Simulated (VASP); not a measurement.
# BeTe (P6_3/mmc) in VASP: further runs

The runs below take BeTe through single point, relaxation of cell and atoms, with PBEsol.

Program: VASP 6.6.1. These are calculated values, not measurements. Logs are shortened: lines on timing, memory, paths and dates and some standing lists are left out, and cuts for length are marked.

### Step 1. The cell of the first run

Symmetry: P6_3/mmc, No. 194, hexagonal system. The conventional cell has a = 4.030 Å, b = 4.030 Å, c = 7.102 Å, α = 90.00°, β = 90.00°, γ = 120.00°. Be (site symmetry -6m2) has 3 Te at 2.33 Å within 3.1 Å. Within 3.1 Å of Te (site symmetry -6m2) lie 3 Be at 2.33 Å.

### Step 2. Single point, PBEsol

File INCAR:

```
SYSTEM = BeTe
PREC = Accurate
ENCUT = 520
EDIFF = 1E-6
ISMEAR = 0
SIGMA = 0.01
LREAL = .FALSE.
LASPH = .TRUE.
NELM = 100
ALGO = Normal
ISIF = 2
LWAVE = .FALSE.
LCHARG = .FALSE.
GGA = PS
NBANDS = 16
```

File KPOINTS:

```
Automatic mesh
0
G
  9 9 6
  0 0 0
```

File POSCAR:

```
BeTe
1.0
    4.0302129699      0.0000027448      0.0000000000
   -2.0151088620      3.4902654422      0.0000000000
    0.0000000000      0.0000000000      7.1024543668
Be Te
2 2
Direct
    0.3333333333      0.6666666667      0.2500000000
    0.6666666667      0.3333333333      0.7500000000
    0.6666666667      0.3333333333      0.2500000000
    0.3333333333      0.6666666667      0.7500000000
```

Potentials or basis: VASP PAW PBE potentials, release 64 (Be, Te).

On the command line:

```sh
cat potpaw_PBE.64/Be/POTCAR potpaw_PBE.64/Te/POTCAR > POTCAR
mpirun -np 1 vasp_std > vasp.out
```

OUTCAR:

```text
SYSTEM = BeTe
   PREC = Accurate
   ENCUT = 520
   EDIFF = 1E-6
   ISMEAR = 0
   LREAL = .FALSE.
   LASPH = .TRUE.
   NELM = 100
   ISIF = 2
   GGA = PS

 ion  position               nearest neighbor table
   1  0.333  0.667  0.250-   3 2.33   3 2.33   3 2.33
   2  0.667  0.333  0.750-   4 2.33   4 2.33   4 2.33
   3  0.667  0.333  0.250-   1 2.33   1 2.33   1 2.33
   4  0.333  0.667  0.750-   2 2.33   2 2.33   2 2.33

  LATTYP: Found a hexagonal cell.
 ALAT       =     4.0302129699
 C/A-ratio  =     1.7623024937

  Lattice vectors:

 A1 = (   4.0302129699,   0.0000027448,   0.0000000000)
 A2 = (  -2.0151088620,   3.4902654422,   0.0000000000)
 A3 = (   0.0000000000,   0.0000000000,   7.1024543668)

Analysis of symmetry for initial positions (statically):
=====================================================================
 Subroutine PRICEL returns:
 Original cell was already a primitive cell.

 Routine SETGRP: Setting up the symmetry group for a
 hexagonal supercell.

 Subroutine GETGRP returns: Found 24 space group operations
 (whereof 12 operations were pure point group operations)
 out of a pool of 24 trial point group operations.

The static configuration has the point symmetry D_3d.
 The point group associated with its full space group is D_6h.

Analysis of symmetry for dynamics (positions and initial velocities):
=====================================================================
 Subroutine PRICEL returns:
 Original cell was already a primitive cell.

 Routine SETGRP: Setting up the symmetry group for a
 hexagonal supercell.

 Subroutine GETGRP returns: Found 24 space group operations
 (whereof 12 operations were pure point group operations)
 out of a pool of 24 trial point group operations.

The dynamic configuration has the point symmetry D_3d.
 The point group associated with its full space group is D_6h.

 Subroutine INISYM returns: Found 24 space group operations
 (whereof 12 operations are pure point group operations),
 and found     1 'primitive' translations

----------------------------------------------------------------------------------------

                                     Primitive cell

  volume of cell :      99.9068

  direct lattice vectors                    reciprocal lattice vectors
     4.030212970  0.000002745  0.000000000     0.248125748  0.143255693  0.000000000
    -2.015108862  3.490265442  0.000000000    -0.000000195  0.286511047  0.000000000
     0.000000000  0.000000000  7.102454367     0.000000000  0.000000000  0.140796399

  length of vectors
[... 78 lines left out ...]
   ISTART =      0    job   : 0-new  1-cont  2-samecut
   ICHARG =      2    charge: 1-file 2-atom 10-const
   ISPIN  =      1    spin polarized calculation?
   LNONCOLLINEAR =      F non collinear calculations
   LSORBIT =      F    spin-orbit coupling
   LASPH  =      T    aspherical Exc in radial PAW
   ENCUT  =  520.0 eV  38.22 Ry    6.18 a.u.   7.49  7.49 13.21*2*pi/ulx,y,z
   NELM   =    100;   NELMIN=  2; NELMDL= -5     # of ELM steps
   EDIFF  = 0.1E-05   stopping-criterion for ELM
   LREAL  =      F    real-space projection
[... 7 lines left out ...]
   TEBEG  =    0.0;   TEEND  =   0.0 temperature during run
   PSTRESS=    0.0 pullay stress
   NELECT =      16.0000    total number of electrons
   NUPDOWN=      -1.0000    fix difference up-down
   EMIN   =  10.00;   EMAX   =-10.00  energy-range for DOS
   EFERMI =   0.00;   METHOD = LEGACY
   ISMEAR =     0;   SIGMA  =   0.01  broadening in eV -4-tet -1-fermi 0-gaus
   EFERMI_NEDOS =   21; number of points for ismear=-14 and -15
   IALGO  =     38    algorithm
   IMIX   =      4    mixing-type and parameters
     AMIX     =   0.40;   BMIX     =  1.00
     AMIX_MAG =   1.60;   BMIX_MAG =  1.00
  volume/ion in A,a.u.               =      24.98       168.55
  Fermi-wavevector in a.u.,A,eV,Ry     =   0.889030  1.680023 10.753698  0.790375
  Thomas-Fermi vector in A             =   2.010537
   LORBIT       =      0    0 simple, 1 ext, 2 COOP (PROOUT), +10 PAW based schemes
   GGA     = PS    functional components
   LHFCALC =     F    Hartree Fock is set to
   AEXX    =    0.0000 exact exchange contribution
   IVDW    =     0    specifies the selected vdW correction
   LEPSILON=     F    determine dielectric tensor
   LRPA    =     F    only Hartree local field effects (RPA)
 non-spin polarized calculation
 Gauss-broadening in eV      SIGMA  =   0.01
  energy-cutoff  :      520.00
  volume of cell :       99.91
 maximum number of plane-waves:      2726
 NGX is ok and might be reduce to    30
   NGX = 15   NGY = 15   NGZ = 27

 number of electron      15.9999998 magnetization

 Free energy of the ion-electron system (eV)
  ---------------------------------------------------
  ext. energy  EPLUGINS =         0.00000000
  ---------------------------------------------------
  free energy    TOTEN  =       -15.30456950 eV

  energy without entropy =      -15.30456950  energy(sigma->0) =      -15.30456950

 E-fermi :   4.0689     XC(G=0):  -8.7066

 val. band max:        3.9919718087   @ k =   0.2222  -0.0000   0.0000
 cond. band min:       5.9391152580   @ k =   0.4444  -0.0000   0.3333
 fundamental gap:      1.9471434493
 Fermi energy:         4.0688960537

 k-point     1 :       0.0000    0.0000    0.0000
  band No.  band energies     occupation
      1      -8.0158      2.00000
      2      -7.2614      2.00000
      3      -0.3400      2.00000
      4       2.5272      2.00000
      5       2.5272      2.00000
      6       3.0236      2.00000
[... 433 lines left out ...]
      3      -0.7276      2.00000
      4      -0.7276      2.00000
      5      -0.5437      2.00000
      6       0.1201      2.00000
[... 8 lines left out ...]
     15      11.1959      0.00000
     16      11.1959      0.00000

 [... further k-points ...]
[... 5 lines left out ...]
  --------------------------------------------------------------------------------------
  -------------------------------------------------------------------------------------
  Total        0.2163046      0.2163046      0.0075793      0.0000000     -0.0000000      0.0000000
  in kB        3.4688156      3.4688156      0.1215474      0.0000000     -0.0000000      0.0000000
  external PRESSURE =       2.3530595 kB  Pullay stress =       0.0000000 kB

 VOLUME and BASIS-vectors are now :
 -----------------------------------------------------------------------------
  energy-cutoff  :      520.00
  volume of cell :       99.91
      direct lattice vectors                 reciprocal lattice vectors
     4.030212970  0.000002745  0.000000000     0.248125748  0.143255693  0.000000000
    -2.015108862  3.490265442  0.000000000    -0.000000195  0.286511047  0.000000000
     0.000000000  0.000000000  7.102454367     0.000000000  0.000000000  0.140796399

 POSITION                                       TOTAL-FORCE (eV/Angst)
 -----------------------------------------------------------------------------------
     -0.00000      2.32684      1.77561         0.000000     -0.000000      0.000000
      2.01511      1.16342      5.32684        -0.000000     -0.000000      0.000000
      2.01511      1.16342      1.77561         0.000000     -0.000000      0.000000
     -0.00000      2.32684      5.32684        -0.000000      0.000000      0.000000
 -----------------------------------------------------------------------------------
    total drift:                               -0.000000      0.000000      0.000000

  FREE ENERGIE OF THE ION-ELECTRON SYSTEM (eV)
  ---------------------------------------------------
  free  energy   TOTEN  =       -15.3045695024 eV

  energy  without entropy=      -15.3045695024  energy(sigma->0) =      -15.30456950
```

OSZICAR:

```text
N       E                     dE             d eps       ncg     rms          rms(c)
DAV:   1     0.510394331001E+02    0.51039E+02   -0.56877E+03  1536   0.797E+02
DAV:   2    -0.117516001683E+02   -0.62791E+02   -0.57541E+02  2104   0.126E+02
DAV:   3    -0.154530447665E+02   -0.37014E+01   -0.36798E+01  2136   0.345E+01
DAV:   4    -0.155211710770E+02   -0.68126E-01   -0.68111E-01  2112   0.521E+00
DAV:   5    -0.155217734584E+02   -0.60238E-03   -0.60236E-03  2136   0.412E-01    0.520E+00
DAV:   6    -0.153647525745E+02    0.15702E+00   -0.82993E-02  1856   0.133E+00    0.324E+00
DAV:   7    -0.153043410241E+02    0.60412E-01   -0.17160E-01  1896   0.192E+00    0.330E-01
DAV:   8    -0.153044993351E+02   -0.15831E-03   -0.91628E-03  1712   0.518E-01    0.558E-02
DAV:   9    -0.153045216963E+02   -0.22361E-04   -0.17851E-04  2072   0.835E-02    0.433E-02
DAV:  10    -0.153045692593E+02   -0.47563E-04   -0.65403E-05  1784   0.419E-02    0.313E-02
DAV:  11    -0.153045695024E+02   -0.24307E-06   -0.23485E-06  2040   0.948E-03
   1 F= -.15304570E+02 E0= -.15304570E+02  d E =-.139400E-29
```

stdout:

```text
POSCAR found type information on POSCAR BeTe
 POSCAR found :  2 types and       4 ions
 scaLAPACK will be used
 -----------------------------------------------------------------------------
|                                                                             |
|                                                                             |
|     You enforced a specific xc type in the INCAR file but a different       |
|     I HOPE YOU KNOW WHAT YOU ARE DOING!                                     |
|                                                                             |
 -----------------------------------------------------------------------------

 LDA part: xc-table for (Slater+PW92), standard interpolation
 POSCAR, INCAR and KPOINTS ok, starting setup
 FFT: planning ... GRIDC
 FFT: planning ... GRID_SOFT
 FFT: planning ... GRID
 WAVECAR not read
 entering main loop
```

Run time: 28 s. Hardware: 1 thread of AMD EPYC 9R45 (Zen 5), shared host; peak memory 0.22 GiB.

What came out:

```
Free energy            : -15.3046 eV
Pressure               : 0.2 GPa
Band gap on the k mesh : 1.95 eV, indirect (least direct gap 2.43 eV)
```

Caveat: the PAW data sets were made with another functional, which shifts forces and pressure a little; spin-orbit coupling is left out, which moves the levels of the heavy elements.

### Step 3. Relaxation of cell and atoms, PBEsol

This run uses another cell than the first one, of 23.80 Å³/atom, 0.953 times its volume.

File INCAR:

```
SYSTEM = BeTe
ALGO = Normal ; EDIFF = 1E-7
EDIFFG = -0.005 ; ENCUT = 600
GGA = PS ; IBRION = 2
ISIF = 3 ; ISMEAR = 0
LASPH = .TRUE. ; LCHARG = .FALSE.
LREAL = .FALSE. ; LWAVE = .FALSE.
NELM = 100 ; NSW = 100
PREC = Accurate ; SIGMA = 0.01
```

File KPOINTS:

```
k-points
0
G
  9 9 6
  0 0 0
```

File POSCAR:

```
BeTe
1.0
    4.2386700000      0.0000000000      0.0000000000
   -2.1193400000      3.6708000000      0.0000000000
    0.0000000000      0.0000000000      6.1180000000
Be Te
2 2
Direct
    0.3333330000      0.6666670000      0.2500000000
    0.6666670000      0.3333330000      0.7500000000
    0.6666670000      0.3333330000      0.2500000000
    0.3333330000      0.6666670000      0.7500000000
```

Potentials or basis: VASP PAW PBE potentials, release 64 (Be, Te).

On the command line:

```sh
cat potpaw_PBE.64/Be/POTCAR potpaw_PBE.64/Te/POTCAR > POTCAR
mpirun -np 1 vasp_std > vasp.out
```

Run time: 5 min. Hardware: 1 thread of AMD EPYC 9R45 (Zen 5), shared host; peak memory 0.27 GiB.

Results (log left out):

```yaml
Free_energy: -15.3050 eV
Relaxed_volume: 24.98 Å³/atom
Relaxed_cell: a = 4.038 Å, b = 4.038 Å, c = 7.074 Å, α = 90.00°, β = 90.00°, γ = 120.00°
Space_group_after_relaxing_to_0.05_Å: P6_3/mmc (No. 194)
Energy_gained_by_relaxing: 43.8 meV/atom
Ionic_steps: 14
Pressure_after_relaxing: 0.0 GPa
Band_gap_on_the_k_mesh: 1.92 eV, indirect (least direct gap 2.40 eV)
```

Step by step:
| step | energy change (eV) | largest force (eV/Å) | pressure (GPa) | volume (Å³) |
| --- | --- | --- | --- | --- |
| 1 | 0.0000 | 0.0000 | -2.85 | 95.19 |
| 2 | -0.0874 | 0.0000 | 1.13 | 89.44 |
| 3 | -0.0876 | 0.0000 | 0.93 | 89.69 |
| 4 | -0.1098 | 0.0000 | 0.86 | 90.58 |
| 5 | -0.1512 | 0.0000 | 1.03 | 93.14 |
| 6 | -0.1305 | 0.0000 | 2.72 | 97.74 |
| 7 | -0.1600 | 0.0000 | 1.50 | 94.97 |
| 8 | -0.1732 | 0.0000 | -0.35 | 99.08 |
| 9 | -0.1736 | 0.0000 | -0.07 | 98.40 |
| 10 | -0.1742 | 0.0000 | -0.05 | 98.66 |
| 11 | -0.1751 | 0.0000 | 0.01 | 99.42 |
| 12 | -0.1753 | 0.0000 | 0.05 | 99.80 |
| 13 | -0.1752 | 0.0000 | -0.07 | 100.11 |
| 14 | -0.1753 | 0.0000 | 0.00 | 99.91 |

Final structure:
```cif
data_structure
_symmetry_space_group_name_H-M 'P 1'
_symmetry_Int_Tables_number 1
_cell_length_a 4.0384
_cell_length_b 4.0384
_cell_length_c 7.0740
_cell_angle_alpha 90.000
_cell_angle_beta 90.000
_cell_angle_gamma 120.000
_cell_volume 99.91
loop_
_atom_site_label
_atom_site_type_symbol
_atom_site_fract_x
_atom_site_fract_y
_atom_site_fract_z
_atom_site_occupancy
Be1 Be 0.33333 0.66667 0.25000 1
Be2 Be 0.66667 0.33333 0.75000 1
Te1 Te 0.66667 0.33333 0.25000 1
Te2 Te 0.33333 0.66667 0.75000 1
```

Levels at points of the mesh, in eV from the valence-band top:
```csv
k point,band 6,band 7,band 8,band 9,band 10,band 11
"(0.00, 0.00, 0.00)",-1.00,-1.00,-0.15,2.46,3.18,3.64
"(0.00, 0.00, 0.50)",-1.27,-1.27,-1.27,2.94,2.94,3.99
```

Caveat: the PAW data sets were made with another functional, which shifts forces and pressure a little; spin-orbit coupling is left out, which moves the levels of the heavy elements. A k mesh can miss the band edges.
